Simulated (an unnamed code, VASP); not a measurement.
# GeSe2 in two plane-wave programs, part 2 of 2

Wanted: the spread between two codes on one cell, functional and k mesh. The cell is taken from a series of runs on this material, whose earlier steps may have relaxed, scaled, displaced or heated it; both programs get it as it stands.

VASP 6.6.1 and the unnamed code.

So far: The starting structure; VASP: zone-centre phonons, PBE.

### 3. The unnamed code: zone-centre phonons, PBE

Level of this step: the unnamed code beside VASP: Kohn-Sham DFT, plane waves, PBE (unnamed code).

The unnamed code runs on its PAW soft_1 files.

The same cell, functional, mesh and smearing now go to the unnamed code, which takes its cutoff from its data sets.

input.yaml reads:

```yaml
crystal:
  lattice:
    - [3.5341328992, 0.0, 0.0]
    - [-1.7670664496, 3.2136813146, 0.0]
    - [0.0, 0.0, 30.46]
  atoms:
    - { symbol: Ge, position: [0.3330010208, 0.6660020416, 0.3282994091] }
    - { symbol: Se, position: [0.6668328229, 0.3336656458, 0.3832457306] }
    - { symbol: Se, position: [0.6668328229, 0.3336656458, 0.2733530876] }
  periodic: [true, true, false]
kpoints:
  mp_grid: { grid: [15, 15, 1] }
hamiltonian:
  xc: pbe
  pseudopotentials: { kind: paw, paw: { folder: soft_1 } }
scf:
  occupations: { method: methfessel_paxton, width: 0.2 }
output:
  eigenvalues: true
phonons:
  method: dfpt
```

On the command line:

```sh
dft run input.yaml --threads 4 --pin off --max-ram 16384MiB --backend cpu --events-out ev --progress --plain --runs-dir out
```

Numbers of over 12 decimals in the logs are rounded to 6 here.

The program printed:

```text
Warning: crystal.symmetry: narrowed to the stabiliser of the run's FFT grids — unitary ops 4 → 2. A phonons.method: dfpt run fills in the rows of the dynamical matrix that it does not solve by its symmetry operations, which is exact only for operations that map its FFT grids onto themselves: filled in by any other, the frequencies could depend on the order in which like atoms are typed, or, by more than the grids' own error, on where the crystal sits among the grids' points. Excluded: 2 operations. The run can therefore solve more perturbations, solve them on more k-points, or both, and cost more. [rest of the remark cut]
Engine: dft, aarch64-unknown-linux-gnu
Pseudopotentials: kind: paw
Pseudopotential: Ge, paw, valence charge 14, recommended cutoff 420 eV (normal), soft_1/Ge.paw
Pseudopotential: Se, paw, valence charge 16, recommended cutoff 420 eV (normal), soft_1/Se.paw
Functional definition: PBE
  parameter kappa = 0.804
  parameter beta = 0.066725
  exchange = pbe_x(kappa = kappa, mu = beta*pi^2/3)
  correlation = pbe_c(beta = beta)
Crystal: 3 atoms, lattice volume = 345.952 Å³
Basis set: ecut = 420 eV, 6719 PW (Γ), exchange–correlation on 60×60×432 points (8 copies of the dense FFT grid, shifted against one another)
Bands: 28, of which v1, the nominal top of the filled ones, is band 23 counted from 1 (22 counted from 0)
Symmetry: 4 space group operations
k-points: 64 of 225 (irreducible under 2 space group operations, time reversal used)
Non-local potential: Ge, projectors of the file, l = 0: 2, l = 1: 2, l = 2: 3, l = 3: 1
Non-local potential: Se, projectors of the file, l = 0: 2, l = 1: 2, l = 2: 3, l = 3: 1
PAW form: soft (Blöchl's): semilocal exchange-correlation on the pseudo side does not see the compensation charge
PAW one-centre angular grid: Ge, 590 points (default); XC on 64 Gauss nodes
PAW one-centre angular grid: Se, 590 points (default); XC on 64 Gauss nodes
Initial density: superposition of atomic densities (neutral atoms: chi_scale 0, normalization atom)
Initial wavefunctions: pseudopotential atomic-orbital guess
Functional: x = pbe(κ = 0.804, μ = 0.219515), c = pbe(β = 0.066725)
iter 1 solved again at ethr=1.43e-3 eV; its pass at ethr=3.10e-3 eV (dr2=6.56e-1 eV) is discarded
SCF iter   1: F=—  HF=-15232.779587 eV  |F-HF|=—  |Δ(HF+E_count)|=         —  Δρ=1.30e-2  dr2=6.59e-1  ethr=1.43e-3  ⟨swp⟩=1.4  Hψ=12514  notcnv=0
preconditioner: auto → LDOS  [metal: Δε(μ)=0.013 eV  Ē_g=9.540 eV  σ=0.200 eV  W_gap=0.06  n_scr=18 (ndim 8)  ℏωp=8.0 eV  f_vac=0.764  D(μ)=1.62/eV (n_scr^D=8)  β→1.0]
SCF iter   2: F=—  HF=-15232.636277 eV  |F-HF|=—  |Δ(HF+E_count)|=   1.43e-1  S|Δr|=    0.00e0  Δρ=3.79e-3  dr2=4.72e-2  ethr=1.43e-3  ⟨swp⟩=3.2  Hψ=3321  notcnv=0
SCF iter   3: F=—  HF=-15232.628999 eV  |F-HF|=—  |Δ(HF+E_count)|=   7.28e-3  S|Δr|=    0.00e0  Δρ=1.11e-3  dr2=6.91e-3  ethr=1.03e-4  ⟨swp⟩=3.4  Hψ=4659  notcnv=0  defer=12
SCF iter   4: F=—  HF=-15232.625232 eV  |F-HF|=—  |Δ(HF+E_count)|=   3.77e-3  S|Δr|=    0.00e0  Δρ=2.84e-4  dr2=2.96e-4  ethr=1.50e-5  ⟨swp⟩=3.5  Hψ=4132  notcnv=0  defer=12
SCF iter   5: F=—  HF=-15232.625144 eV  |F-HF|=—  |Δ(HF+E_count)|=   8.79e-5  S|Δr|=    0.00e0  Δρ=7.31e-5  dr2=3.44e-5  ethr=6.44e-7  ⟨swp⟩=2.5  Hψ=2703  notcnv=0  defer=12
SCF iter   6: F=—  HF=-15232.625144 eV  |F-HF|=—  |Δ(HF+E_count)|=   2.28e-7  S|Δr|=    0.00e0  Δρ=2.55e-5  dr2=4.07e-6  ethr=7.48e-8  ⟨swp⟩=3.0  Hψ=2979  notcnv=0  defer=12
SCF iter   7: F=—  HF=-15232.625139 eV  |F-HF|=—  |Δ(HF+E_count)|=   5.06e-6  S|Δr|=    0.00e0  Δρ=7.06e-6  dr2=2.01e-7  ethr=8.84e-9  ⟨swp⟩=2.6  Hψ=2470  notcnv=0  defer=12
SCF iter   8: F=—  HF=-15232.625139 eV  |F-HF|=—  |Δ(HF+E_count)|=   3.35e-7  S|Δr|=    0.00e0  Δρ=1.83e-6  dr2=2.85e-8  ethr=4.36e-10  ⟨swp⟩=3.0  Hψ=3822  notcnv=0  defer=12
SCF iter   9: F=—  HF=-15232.625139 eV  |F-HF|=—  |Δ(HF+E_count)|=   7.15e-9  S|Δr|=    0.00e0  Δρ=4.86e-7  dr2=8.49e-10  ethr=6.20e-11  ⟨swp⟩=3.0  Hψ=3699  notcnv=0  defer=12
SCF iter  10: F=—  HF=-15232.625139 eV  |F-HF|=—  |Δ(HF+E_count)|=   5.38e-9  S|Δr|=    0.00e0  Δρ=1.03e-7  dr2=2.92e-11  ethr=1.84e-12  ⟨swp⟩=3.2  Hψ=3286  notcnv=0  defer=12
SCF iter  11: F=-15232.625139 eV  HF=-15232.625139 eV  |F-HF|=2.55e-11  |Δ(HF+E_count)|=  7.79e-10  S|Δr|=    0.00e0  Δρ=2.26e-8  dr2=1.93e-12  ethr=1.00e-12  ⟨swp⟩=13.0  Hψ=11518  notcnv=0
SCF 1 converged in 11 iterations: F = -15232.625139 eV  dr2 = 1.93e-12
  greatest PAW one-centre occupation: 1.000 electrons in one spin orbital (limit 2), on the Se atom at site 2 (counted from 0), in its partial waves of l = 2
DFPT response loops at Γ: preconditioner auto → none (partly filled bands, converged f_vac=0.766); β = 0.50; Broyden in place of MSR1
SCF converged after 11 iterations
Stability not checked: this state was not tested for a lower state beside it, because cold or Methfessel-Paxton smearing, or corrected tetrahedra, fill the levels in a way that the test cannot read (fill_not_monotonic; see scf.lower_state_search)
Free energy (F): -15232.625139 eV
Harris-Foulkes:  -15232.625139 eV  (|F-HF|=2.55e-11)
Internal energy: -15232.631986 eV  (E = F + TS)
E sigma→0 (E₀):  -15232.626851 eV
Entropy (-TS):   0.006847 eV (2.282 meV/atom)
Fermi energy:    -5.730873 eV
--- Per-component energies (eV) ---
  E_band       = -1545.437650
  E_kinetic    = 310.103142
  E_local      = -107197.067639  (includes V_loc(G=0)·N_el)
  E_nonlocal   = -490.649193
  E_hartree    = 53371.559134
  E_xc         = -239.386058
  E_vxc        = -242.509359  (∫ρ·V_xc dr)
  E_paw        = -6273.769778  (= ΣΔE_a)
  E_vpaw       = -668.432179  (= ΣTr[D̂ρ^β])
  E_aug_tail   = -0.000721  (compensation charges beyond the density's cutoff)
  E_ewald      = 45286.579127
  E_smearing   = 0.006847  (= −TS)
  E_closure    = 0.000000  (closes the sum)
  Σ components = -15232.625139   (vs F -15232.625139, Δ=0.00e0)
--- Band table (eV; the first three rows and the last of 64) ---
  k-point 0: bands = [... 19 lower, -6.4636, -6.1907, -5.4240, -5.3535, -5.1562, -2.1860, -1.8940 (-1.8940°), -1.7190, ... 1 higher]
  k-point 1: bands = [... 19 lower, -7.0635, -6.2792, -5.7498, -5.1988, -4.9033, -2.2996, -1.6214 (-1.6214°), -1.6111, ... 1 higher]
  k-point 2: bands = [... 19 lower, -7.6178, -6.5074, -6.4147, -5.3151, -4.4946, -2.4758, -1.3834 (-1.3834°), -1.0814, ... 1 higher]
  k-point 63: bands = [... 19 lower, -9.5640, -9.1824, -7.2183, -6.1384, -5.2594, -2.6681, -1.3327, -0.8037, ... 1 higher]
  ° read free of the cell's end (the report's vacuum.weakly_bound_levels)
--- Phonons (Γ-DFPT): 9 representative perturbations + reference, on 64 of 225 k-points (Σ response iterations 33) ---
  ASR residual: 6.561e-5 → 0.000e0 eV/Å²; symmetrization residual: 8.612e-6 eV/Å²
  The last average, over the group as it would stand without the narrowing to the FFT grids, took up to 9.480e-6 eV/Å² of the zone centre's force constants
  ASR residual per site (eV/Å²): 3.98e-5 3.47e-5 6.56e-5
  Γ frequencies (cm⁻¹): -106.93 -102.32 0.00 0.00 0.00 109.18 125.69 169.91 184.60
  non-analytic LO–TO correction: not included (Born effective charges unavailable; polar crystals: no LO–TO splitting at Γ)
```

Run time: 2.7 min. Hardware: 4 threads of Arm Neoverse V1, shared host; peak memory 2.3 GiB.

Reading the cycles: dr2 is the Hartree energy of the density residual (eV), the measure of convergence; HF is the Harris–Foulkes estimate of the energy, which meets the free energy F at convergence.

### 4. Side by side

Known differences besides the potentials themselves: the unnamed code cuts the interaction across the vacuum, VASP repeats the sheet without a dipole correction; the data sets hold 46 valence electrons in the unnamed code (on its PAW soft_1 files) and 26 in VASP; the cutoff is 420 eV in the unnamed code and 500 eV in VASP. Total energies have different zeros and are not compared.

Compared:

| quantity | unnamed code | VASP | difference |
| --- | --- | --- | --- |
| optical mode 1 (imaginary, printed as negative) (cm⁻¹) | -106.9 | -107.1 | +0.2 |
| optical mode 2 (imaginary, printed as negative) (cm⁻¹) | -102.3 | -102.4 | 0.0 |
| optical mode 3 (cm⁻¹) | 109.2 | 109.4 | -0.17 % |
| optical mode 4 (cm⁻¹) | 125.7 | 126.0 | -0.28 % |
| optical mode 5 (cm⁻¹) | 169.9 | 169.5 | +0.24 % |
| optical mode 6 (cm⁻¹) | 184.6 | 184.9 | -0.18 % |

Modes are paired by rising frequency, not by their patterns, so a pair may set unlike modes beside each other; they are those without the splitting of longitudinal modes. Where the cell holds vacuum, a pressure given here is an average over it and none of the material.

### 5. Results

```json
{"r.m.s. difference of the optical zone-centre modes, each program's sorted by frequency (zone-centre phonons, PBE)": "0.28 cm⁻¹"}
```

In words: The r.m.s. difference of the optical zone-centre modes, each program's sorted by frequency is 0.28 cm⁻¹ (zone-centre phonons, PBE). The data sets hold unlike numbers of valence electrons (46 in the unnamed code and 26 in VASP), so part of the differences may come from the potentials. Such differences can come from data sets, numerical settings and the points named under the comparisons, not from the functional's error against experiment.

[Lines on the potential files, build, host, timing and source positions are cut from VASP's logs without a mark.]

[Logs are printed without paths, hosts, clocks, repeated set-up lines and the standing remarks that a program may print on its own settings, such as how far it seeks lower states.]

[Hosts, paths, dates, database ids (printed as entryN), source tags and the programs' standing remarks are cut or masked in the printed files.]

[VASP runs that did not converge can be left out without a line of their own.]
